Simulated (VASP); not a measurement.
Computed with LDA (Ceperley-Alder, Perdew-Zunger), VASP's LDA PAW potentials (set 64) (plane waves; VASP 6.6.1).

VASP input:

KPOINTS:
```
Automatic mesh
0
Gamma
9 9 5
0 0 0
```

File POSCAR:
```
AlN
1.0
  1.4940318575  -2.5877390719   0.0000000000
  1.4940318575   2.5877390719   0.0000000000
  0.0000000000   0.0000000000   4.7231393396
Al N
2 2
Direct
  0.6666670000   0.3333330000   0.4980193205
  0.3333330000   0.6666670000   0.9980193205
  0.6666670000   0.3333330000   0.8839806795
  0.3333330000   0.6666670000   0.3839806795
```

**INCAR**
```
SYSTEM  =  AlN
PREC  =  Accurate; ENCUT  =  620; LREAL  =  .FALSE.
LASPH  =  .TRUE.
EDIFF  =  1E-6; NELM  =  100; ALGO  =  Normal
ISMEAR  =  0; SIGMA  =  0.05
IBRION  =  2; NSW  =  40; ISIF  =  3
EDIFFG  =  -0.02; PSTRESS  =  450
LWAVE  =  .FALSE.; LCHARG  =  .FALSE.
```

POTCAR, in this order: Al N (LDA.64 set). Program: vasp_std.

What VASP printed:

OSZICAR:
```
       N       E                     dE             d eps       ncg     rms          rms(c)
DAV:   1     0.584814688463E+02    0.58481E+02   -0.87434E+03   864   0.140E+03
DAV:   2    -0.342653512124E+02   -0.92747E+02   -0.84488E+02  1236   0.234E+02
DAV:   3    -0.381383599424E+02   -0.38730E+01   -0.38526E+01  1132   0.526E+01
DAV:   4    -0.381660470384E+02   -0.27687E-01   -0.27677E-01   984   0.519E+00
DAV:   5    -0.381663405246E+02   -0.29349E-03   -0.29348E-03  1104   0.537E-01    0.133E+01
DAV:   6    -0.326149016360E+02    0.55514E+01   -0.18141E+01   992   0.335E+01    0.478E+00
DAV:   7    -0.325177330912E+02    0.97169E-01   -0.70202E-01  1020   0.635E+00    0.295E+00
DAV:   8    -0.324636217631E+02    0.54111E-01   -0.77832E-02   956   0.279E+00    0.370E-01
DAV:   9    -0.324593453818E+02    0.42764E-02   -0.12283E-02  1052   0.840E-01    0.201E-01
DAV:  10    -0.324594570240E+02   -0.11164E-03   -0.53012E-04   976   0.190E-01    0.101E-01
DAV:  11    -0.324594223290E+02    0.34695E-04   -0.67791E-05  1032   0.760E-02    0.181E-02
DAV:  12    -0.324594220976E+02    0.23137E-06   -0.91016E-07   588   0.860E-03
   1 F= -.22201887E+02 E0= -.22201887E+02  d E =-.222019E+02
       N       E                     dE             d eps       ncg     rms          rms(c)
DAV:   1    -0.316679034169E+02    0.79152E+00   -0.15443E+01   924   0.437E+01    0.554E+00
DAV:   2    -0.310471023647E+02    0.62080E+00   -0.17930E+00   916   0.115E+01    0.161E+00
DAV:   3    -0.310235883298E+02    0.23514E-01   -0.11314E-01  1056   0.292E+00    0.542E-01
DAV:   4    -0.310189288239E+02    0.46595E-02   -0.38145E-03   968   0.566E-01    0.315E-01
DAV:   5    -0.310173833943E+02    0.15454E-02   -0.85896E-04   912   0.255E-01    0.121E-01
DAV:   6    -0.310173635876E+02    0.19807E-04   -0.17156E-04  1060   0.108E-01    0.154E-02
DAV:   7    -0.310173604848E+02    0.31028E-05   -0.75295E-06   924   0.251E-02    0.161E-02
DAV:   8    -0.310173602294E+02    0.25540E-06   -0.67177E-07   468   0.719E-03
   2 F= -.21980712E+02 E0= -.21980712E+02  d E =0.221174E+00
       N       E                     dE             d eps       ncg     rms          rms(c)
DAV:   1    -0.324020799958E+02   -0.13847E+01   -0.65264E+00   936   0.271E+01    0.365E+00
DAV:   2    -0.321223819341E+02    0.27970E+00   -0.90746E-01   928   0.817E+00    0.940E-01
DAV:   3    -0.321148354689E+02    0.75465E-02   -0.42518E-02  1036   0.173E+00    0.365E-01
DAV:   4    -0.321125067204E+02    0.23287E-02   -0.18037E-03   968   0.378E-01    0.182E-01
DAV:   5    -0.321119038544E+02    0.60287E-03   -0.36490E-04   944   0.160E-01    0.696E-02
DAV:   6    -0.321118965088E+02    0.73456E-05   -0.62530E-05  1040   0.631E-02    0.253E-02
DAV:   7    -0.321118949480E+02    0.15608E-05   -0.36266E-06   900   0.163E-02    0.667E-03
DAV:   8    -0.321118949506E+02   -0.25502E-08   -0.73062E-08   456   0.254E-03
   3 F= -.22276561E+02 E0= -.22276561E+02  d E =-.746740E-01
       N       E                     dE             d eps       ncg     rms          rms(c)
DAV:   1    -0.321014603662E+02    0.10435E-01   -0.11093E-03   944   0.357E-01    0.470E-02
DAV:   2    -0.321014144168E+02    0.45949E-04   -0.14654E-04   944   0.103E-01    0.126E-02
DAV:   3    -0.321014131466E+02    0.12702E-05   -0.69599E-06  1044   0.224E-02    0.471E-03
DAV:   4    -0.321014127781E+02    0.36848E-06   -0.26585E-07   444   0.468E-03
   4 F= -.22276618E+02 E0= -.22276618E+02  d E =-.747314E-01
       N       E                     dE             d eps       ncg     rms          rms(c)
DAV:   1    -0.320928931844E+02    0.85200E-02   -0.70542E-04   940   0.286E-01    0.376E-02
DAV:   2    -0.320928632330E+02    0.29951E-04   -0.94854E-05   940   0.825E-02    0.965E-03
DAV:   3    -0.320928623804E+02    0.85257E-06   -0.45248E-06  1032   0.181E-02
   5 F= -.22276596E+02 E0= -.22276596E+02  d E =-.747093E-01
       N       E                     dE             d eps       ncg     rms          rms(c)
DAV:   1    -0.320913055102E+02    0.15577E-02   -0.33184E-02   864   0.176E+00    0.932E-02
DAV:   2    -0.320911142847E+02    0.19123E-03   -0.29780E-04  1068   0.169E-01    0.519E-02
DAV:   3    -0.320910171154E+02    0.97169E-04   -0.14914E-04  1040   0.108E-01    0.397E-03
DAV:   4    -0.320910176024E+02   -0.48698E-06   -0.73659E-06   948   0.252E-02
   6 F= -.22277184E+02 E0= -.22277184E+02  d E =-.587864E-03
       N       E                     dE             d eps       ncg     rms          rms(c)
DAV:   1    -0.320878292161E+02    0.31879E-02   -0.11068E-01   864   0.321E+00    0.170E-01
DAV:   2    -0.320871945828E+02    0.63463E-03   -0.99889E-04  1068   0.308E-01    0.945E-02
DAV:   3    -0.320868712360E+02    0.32335E-03   -0.49203E-04  1048   0.197E-01    0.688E-03
DAV:   4    -0.320868728650E+02   -0.16290E-05   -0.24294E-05   948   0.457E-02    0.450E-03
DAV:   5    -0.320868727591E+02    0.10595E-06   -0.35740E-07   540   0.594E-03
   7 F= -.22277611E+02 E0= -.22277611E+02  d E =-.101464E-02
       N       E                     dE             d eps       ncg     rms          rms(c)
DAV:   1    -0.320922033209E+02   -0.53305E-02   -0.25009E-02   872   0.148E+00    0.308E-02
DAV:   2    -0.320922067116E+02   -0.33907E-05   -0.31364E-04  1008   0.160E-01    0.191E-02
DAV:   3    -0.320921958481E+02    0.10864E-04   -0.15902E-05  1028   0.406E-02    0.678E-03
DAV:   4    -0.320921950154E+02    0.83273E-06   -0.40597E-06   832   0.181E-02
   8 F= -.22277923E+02 E0= -.22277923E+02  d E =-.312260E-03
       N       E                     dE             d eps       ncg     rms          rms(c)
DAV:   1    -0.320949440071E+02   -0.27482E-02   -0.72569E-03   872   0.800E-01    0.167E-02
DAV:   2    -0.320949451386E+02   -0.11315E-05   -0.89473E-05  1008   0.853E-02    0.101E-02
DAV:   3    -0.320949420903E+02    0.30483E-05   -0.43857E-06  1012   0.212E-02    0.360E-03
DAV:   4    -0.320949418316E+02    0.25876E-06   -0.10172E-06   440   0.953E-03
   9 F= -.22277968E+02 E0= -.22277968E+02  d E =-.357553E-03
```

### OUTCAR
```
------------------------ aborting loop because EDIFF is reached ----------------------------------------
  FORCE on cell =-STRESS in cart. coord.  units (eV):
  Direction    XX          YY          ZZ          XY          YZ          ZX
  --------------------------------------------------------------------------------------
  Total        9.8119975      9.8119973      9.7787188     -0.0000000     -0.0000000      0.0000000
  in kB      449.7718988    449.7718894    448.2464375     -0.0000000     -0.0000000      0.0000000
  external PRESSURE =      -0.7365915 kB  Pullay stress =     450.0000000 kB
  volume of cell :       34.95
      direct lattice vectors                 reciprocal lattice vectors
     1.476934952 -2.558126349  0.000000000     0.338538945 -0.195455553 -0.000000000
     1.476934952  2.558126349 -0.000000000     0.338538945  0.195455553 -0.000000000
     0.000000000  0.000000000  4.625538927     0.000000000  0.000000000  0.216191025
  FREE ENERGIE OF THE ION-ELECTRON SYSTEM (eV)
  ---------------------------------------------------
  free  energy   TOTEN  =       -32.0949418316 eV

  energy  without entropy=      -32.0949418316  energy(sigma->0) =      -32.09494183
  enthalpy is  TOTEN    =       -22.2779681560 eV   P V=        9.8169736756

 reached required accuracy - stopping structural energy minimisation
```
(Selected blocks of OUTCAR.)

**CONTCAR**
```
AlN
   1.00000000000000
     1.4769349517190953   -2.5581263490635178    0.0000000000000000
     1.4769349517190953    2.5581263490635178   -0.0000000000000000
     0.0000000000000000    0.0000000000000000    4.6255389266731184
  Al              N
     2     2
Direct
     0.6666669999999968    0.3333330000000032    0.4966160205675998
     0.3333330000000032    0.6666669999999968    0.9966160205676000
     0.6666669999999968    0.3333330000000032    0.8853839794323979
     0.3333330000000032    0.6666669999999968    0.3853839794323980
```

Energy and stress use the plane-wave basis of the starting cell.

The compound is AlN in the wurtzite structure. This run relaxes it under an external pressure of 45 GPa, where the rock-salt phase is the stable one, so the result is a compressed wurtzite cell and not AlN's ground state at that pressure. Symmetry was kept, so distortions that lower it aren't found.
